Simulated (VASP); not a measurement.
Output of a VASP run:

File OSZICAR:
```
       N       E                     dE             d eps       ncg     rms          rms(c)
DAV:   1     0.259169033799E+03    0.25917E+03   -0.17889E+04  1304   0.184E+03
DAV:   2    -0.470447413724E+02   -0.30621E+03   -0.30318E+03  1368   0.461E+02
DAV:   3    -0.853320009884E+02   -0.38287E+02   -0.37483E+02  1648   0.156E+02
DAV:   4    -0.865766018775E+02   -0.12446E+01   -0.12438E+01  1448   0.323E+01
DAV:   5    -0.866142581603E+02   -0.37656E-01   -0.37649E-01  1824   0.558E+00    0.521E+00
DAV:   6    -0.824113624789E+02    0.42029E+01   -0.28742E+00  1752   0.205E+01    0.361E+00
DAV:   7    -0.788988226512E+02    0.35125E+01   -0.13115E+00  1432   0.725E+00    0.158E+00
DAV:   8    -0.796328652941E+02   -0.73404E+00   -0.10063E+00  1424   0.504E+00    0.761E-01
DAV:   9    -0.797395905808E+02   -0.10673E+00   -0.30278E-01  1296   0.370E+00    0.681E-01
DAV:  10    -0.796599443917E+02    0.79646E-01   -0.58356E-02  1704   0.138E+00    0.309E-01
DAV:  11    -0.797885590696E+02   -0.12861E+00   -0.25519E-01  1312   0.353E+00    0.214E-01
DAV:  12    -0.797864235960E+02    0.21355E-02   -0.14191E-02  1560   0.777E-01    0.242E-01
DAV:  13    -0.797994607395E+02   -0.13037E-01   -0.37019E-03  1464   0.395E-01    0.162E-01
DAV:  14    -0.798129604639E+02   -0.13500E-01   -0.31648E-02  1344   0.141E+00    0.710E-02
DAV:  15    -0.798130292431E+02   -0.68779E-04   -0.26529E-03  1496   0.374E-01    0.811E-02
DAV:  16    -0.798144066194E+02   -0.13774E-02   -0.56980E-04  1360   0.180E-01    0.566E-02
DAV:  17    -0.798150817087E+02   -0.67509E-03   -0.49475E-04  1536   0.154E-01    0.208E-02
DAV:  18    -0.798152017203E+02   -0.12001E-03   -0.10975E-04  1528   0.786E-02    0.445E-03
DAV:  19    -0.798152121793E+02   -0.10459E-04   -0.10045E-05  1432   0.218E-02    0.538E-03
DAV:  20    -0.798152137728E+02   -0.15935E-05   -0.17616E-06  1024   0.119E-02    0.255E-03
DAV:  21    -0.798152140082E+02   -0.23538E-06   -0.89122E-07   744   0.802E-03
   1 F= -.79815214E+02 E0= -.79815214E+02  d E =-.798152E+02
       N       E                     dE             d eps       ncg     rms          rms(c)
DAV:   1    -0.798153413621E+02   -0.12759E-03   -0.11620E-02  1376   0.800E-01    0.636E-02
DAV:   2    -0.798153109471E+02    0.30415E-04   -0.60178E-04  1744   0.222E-01    0.328E-02
DAV:   3    -0.798152911221E+02    0.19825E-04   -0.95529E-05  1576   0.115E-01    0.118E-02
DAV:   4    -0.798152892966E+02    0.18255E-05   -0.23808E-05  1776   0.364E-02    0.468E-03
DAV:   5    -0.798152898537E+02   -0.55706E-06   -0.52459E-06  1416   0.192E-02
   2 F= -.79815290E+02 E0= -.79815290E+02  d E =-.758455E-04
```

### OUTCAR
```
------------------------ aborting loop because EDIFF is reached ----------------------------------------
  FORCE on cell =-STRESS in cart. coord.  units (eV):
  Direction    XX          YY          ZZ          XY          YZ          ZX
  --------------------------------------------------------------------------------------
  Total       -0.0141912      0.0262060      0.0059700      0.0000000      0.0000000      0.0000000
  in kB       -0.2089792      0.3859101      0.0879142      0.0000000      0.0000000      0.0000000
  external PRESSURE =       0.0882817 kB  Pullay stress =       0.0000000 kB
  volume of cell :      108.80
      direct lattice vectors                 reciprocal lattice vectors
     2.136699323 -5.981184987  0.000000000     0.234005784 -0.083595475  0.000000000
     2.136699323  5.981184987 -0.000000000     0.234005784  0.083595475  0.000000000
     0.000000000  0.000000000  4.256625001     0.000000000  0.000000000  0.234927906
 POSITION                                       TOTAL-FORCE (eV/Angst)
 -----------------------------------------------------------------------------------
      2.13670      4.45482      1.06416         0.000000     -0.002657      0.000000
      2.13670     -4.45482      3.19247         0.000000      0.002657     -0.000000
      2.13670      1.75156      1.06416         0.000000      0.014071     -0.000000
      2.13670     -1.75156      3.19247         0.000000     -0.014071      0.000000
 -----------------------------------------------------------------------------------
    total drift:                                0.000000      0.000000      0.000000
  FREE ENERGIE OF THE ION-ELECTRON SYSTEM (eV)
  ---------------------------------------------------
  free  energy   TOTEN  =       -79.8152898537 eV

  energy  without entropy=      -79.8152898537  energy(sigma->0) =      -79.81528985

 reached required accuracy - stopping structural energy minimisation
```
(Selected blocks of OUTCAR.)

### POSCAR
```
SnSe
1
    2.1363693324    -5.9827375736     0.0000000000
    2.1363693324     5.9827375736    -0.0000000000
    0.0000000000    -0.0000000000     4.2545838236
Sn Se
2 2
Direct
  0.1275447109   0.8724552891   0.2500000000
  0.8724552891   0.1275447109   0.7500000000
  0.3536866420   0.6463133580   0.2500000000
  0.6463133580   0.3536866420   0.7500000000
```

**Question.** Write an INCAR and KPOINTS that could have produced this output.

**Answer.** One answer among several that fit: the input of the run itself, r2SCAN meta-GGA, plane waves, VASP's PBE PAW potentials (set 64).

INCAR:
```
SYSTEM = SnSe
PREC = Accurate; ENCUT = 400; LREAL = .FALSE.
LASPH = .TRUE.
EDIFF = 1E-6; NELM = 100; ALGO = Normal
LMAXMIX = 4; LMIXTAU = .TRUE.
ISMEAR = 0; SIGMA = 0.05
METAGGA = R2SCAN
IBRION = 2; NSW = 60; ISIF = 3
EDIFFG = -0.02
LWAVE = .FALSE.; LCHARG = .FALSE.
```

### KPOINTS
```
Regular mesh
0
gamma
 5 5 5
0 0 0
```

POTCAR, in this order: Sn_d Se (PBE.64 set). Program: vasp_std.

The structure comes from a computed database's SnSe entry (Cmcm); how it stands against other phases isn't given here. This run relaxes it. Symmetry was kept, so distortions that lower it aren't found. The start is the result of an earlier pass.
